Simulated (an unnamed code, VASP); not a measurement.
# SnPt in two plane-wave programs, part 2 of 2

Aim: how closely do two programs agree when they are given the same cell, functional and k mesh? The cell is generated by rule, not measured, and may not be a known phase. The cell is taken from a series of runs on this material, whose earlier steps may have relaxed, scaled, displaced or heated it; both programs get it as it stands.

VASP 6.6.1 and the unnamed code.

So far: Set-up; the unnamed code: relaxation of cell and atoms, PBE; VASP: relaxation of cell and atoms, PBE.

### 3. VASP: relaxation of cell and atoms, PBE (continued)

Level of this step: PBE; plane waves and PAW (Pt, Sn_d); invented cell (VASP).

Numbers of over 12 decimals in the logs are rounded to 6 here.

Parts of OUTCAR (step 3):

```text
ion  position               nearest neighbor table
   1  0.000  0.479  0.521-   4 2.89   4 2.89   3 2.89   3 2.89   3 2.97   3 2.97   4 2.97   4 2.97
                             2 3.10   2 3.39   2 3.39
   2  0.000  0.021  0.979-   3 2.89   4 2.89   3 2.89   4 2.89   3 2.97   3 2.97   4 2.97   4 2.97
                             1 3.10   1 3.39   1 3.39
   3  0.500  0.989  0.489-   1 2.89   1 2.89   2 2.89   2 2.89   2 2.97   2 2.97   1 2.97   1 2.97
                             4 3.24   4 3.38   4 3.38   4 3.52
   4  0.500  0.511  0.011-   1 2.89   1 2.89   2 2.89   2 2.89   2 2.97   2 2.97   1 2.97   1 2.97
                             3 3.24   3 3.38   3 3.38   3 3.52

  LATTYP: Found a simple tetragonal cell.
 ALAT       =     4.7812453366
 C/A-ratio  =     0.7071067812

 Subroutine GETGRP returns: Found  8 space group operations
 (whereof  4 operations were pure point group operations)

The static configuration has the point symmetry C_2v.
 The point group associated with its full space group is D_2h.

 Found    147 irreducible k-points:

   k-points           NKPTS =    147   k-points in BZ     NKDIM =    147   number of bands    NBANDS=     30

   dimension x,y,z NGX =    28 NGY =   36 NGZ =   36
   dimension x,y,z NGXF=    56 NGYF=   72 NGZF=   72

   ENCUT  =  500.0 eV  36.75 Ry    6.06 a.u.   6.16  8.72  8.72*2*pi/ulx,y,z

   NELECT =      48.0000    total number of electrons

 k-points in reciprocal lattice and weights: Automatic mesh
   0.00000000  0.00000000  0.00000000       0.001
   0.08333333  0.00000000  0.00000000       0.003
   0.16666667  0.00000000  0.00000000       0.003
   0.25000000  0.00000000  0.00000000       0.003
   0.33333333  0.00000000  0.00000000       0.003
   0.41666667  0.00000000  0.00000000       0.003
   0.50000000  0.00000000  0.00000000       0.001
   0.00000000  0.12500000  0.00000000       0.005
   0.08333333  0.12500000  0.00000000       0.010
[...]
0.41666667  0.50000000  0.50000000       0.003
   0.50000000  0.50000000  0.50000000       0.001

 average (electrostatic) potential at core
       1 -63.4931       2 -63.4931       3 -96.8972       4 -96.8972

 E-fermi :  10.3660

 k-point     1 :       0.0000    0.0000    0.0000
  band No.  band energies     occupation
    ...
     21       8.2560      2.00000
     22       8.2664      2.00000
     23       8.5657      2.00000
     24      10.2467      1.97787
     25      10.3496      1.18375
     26      12.1346     -0.00000
     27      12.7120     -0.00000
     28      13.1049     -0.00000
     29      14.7280      0.00000
     30      16.8524      0.00000

 k-point     2 :       0.0833    0.0000    0.0000
  band No.  band energies     occupation
    ...
     21       8.0892      2.00000
     22       8.4319      2.00000
     23       8.6238      2.00000
     24      10.2260      2.03347
     25      10.2893      1.75270
     26      12.1224     -0.00000
     27      12.3910     -0.00000
     28      12.9092     -0.00000
     29      15.3376      0.00000
     30      16.3166      0.00000

 k-point     3 :       0.1667    0.0000    0.0000
  band No.  band energies     occupation
    ...
     21       8.6817      2.00000
     22       8.6915      2.00000
     23       9.0315      2.00000
     24       9.8345      2.00001
     25      10.3928      0.70334
     26      10.6935     -0.00847
     27      13.0703     -0.00000
     28      13.4627      0.00000
     29      15.2828      0.00000
     30      15.9269      0.00000

  Total        0.0128045     -0.0160018     -0.0145046      0.0000000      0.0000000      0.0000000
  in kB        0.2647994     -0.3309209     -0.2999579      0.0000000      0.0000000      0.0000000
  external PRESSURE =      -0.1220265 kB  Pullay stress =       0.0000000 kB

  energy-cutoff  :      500.00
  volume of cell :       77.47
      direct lattice vectors                 reciprocal lattice vectors
    -3.292519683  0.000000000  0.000000000    -0.303718761  0.000000000  0.000000000
     0.000000000 -3.434918318 -3.425155286     0.000000000 -0.145563869 -0.145978783
     0.000000000 -3.434918318  3.425155286     0.000000000 -0.145563869  0.145978783

 POSITION                                       TOTAL-FORCE (eV/Angst)
 -----------------------------------------------------------------------------------
      0.00000     -3.43492      0.18057         0.000000      0.000000      0.002911
      0.00000     -3.43492      3.24458         0.000000      0.000000     -0.002911
     -1.64626     -5.05051     -1.71258         0.000000     -0.002297      0.000000
     -1.64626     -1.81933     -1.71258         0.000000      0.002297      0.000000
 -----------------------------------------------------------------------------------
    total drift:                               -0.000000      0.000000      0.000000

  FREE ENERGIE OF THE ION-ELECTRON SYSTEM (eV)
  ---------------------------------------------------
  free  energy   TOTEN  =       -20.7663345421 eV

  energy  without entropy=      -20.7675142841  energy(sigma->0) =      -20.76672779

 reached required accuracy - stopping structural energy minimisation

 total charge
# of ion       s       p       d       tot
------------------------------------------
    1        0.619   0.377   8.208   9.204
    2        0.619   0.377   8.208   9.204
    3        1.188   0.973  10.048  12.209
    4        1.188   0.973  10.048  12.209
--------------------------------------------------
tot          3.613   2.699  36.513  42.825

[... 3 further parts left out ...]
```

CONTCAR:

```
SnPt
   1.00000000000000
    -3.2925196831187575    0.0000000000000000    0.0000000000000000
     0.0000000000000000   -3.4349183179473943   -3.4251552863686840
     0.0000000000000000   -3.4349183179473943    3.4251552863686840
  Pt              Sn
     2     2
Direct
     0.0000000000000000    0.4736403596173431    0.5263596403826641
     0.0000000000000000    0.0263594923826589    0.9736405076173410
     0.5000000000000000    0.9851712778955402    0.4851714257955363
     0.5000000000000000    0.5148285742044636    0.0148287221044599
```

### 4. Differences

Known differences besides the potentials themselves: the data sets hold 64 valence electrons in the unnamed code (on its default PAW (the set named soft_2) files) and 48 in VASP; the cutoff is 420 eV in the unnamed code and 500 eV in VASP; the unnamed code adds a Pulay correction to the stress that steers its cell, VASP none. Total energies have different zeros and are not compared.

Both answers:

```tsv
quantity	unnamed code	VASP	difference
volume (Å³)	77.52	77.47	+0.06 %
edge a after relaxation, in the typed setting (Å)	3.298	3.292	+0.18 %
edge b after relaxation, in the typed setting (Å)	4.848	4.851	-0.06 %
```

### 5. What came out

```
difference in edge a after relaxation, in the typed setting (relaxation of cell and atoms, PBE) : 0.18 %
```

The difference in edge a after relaxation, in the typed setting is 0.18 % (relaxation of cell and atoms, PBE), within the 1.2 % picked in this series as the mark of a large difference, as far as the stopping tolerances let one tell. The data sets hold unlike numbers of valence electrons (64 in the unnamed code and 48 in VASP), so part of the differences may come from the potentials. Such differences can come from data sets, numerical settings and the points named under the comparisons, not from the functional's error against experiment.

What the underlying runs cost (cell relaxation, PBE, SnPt, 4 atoms, k-mesh 12×8×8), on shared hosts:

| program | cutoff | hardware | wall time |
| --- | --- | --- | --- |
| VASP | 500 eV | 2 MPI ranks of AMD EPYC 9R14 (Zen 4) | not given |
| unnamed code | 420 eV | 4 threads of Intel Xeon Platinum 8259CL at 2.50GHz (Skylake/Cascade Lake) | 40 s |

[Lines on the potential files, build, host, timing and source positions are cut from VASP's logs without a mark.]

[Logs are printed without paths, hosts, clocks, repeated set-up lines and the standing remarks that a program may print on its own settings, such as how far it seeks lower states.]

[Hosts, paths, dates, database ids (printed as entryN), source tags and the programs' standing remarks are cut or masked in the printed files.]

[VASP runs that did not converge can be left out without a line of their own.]
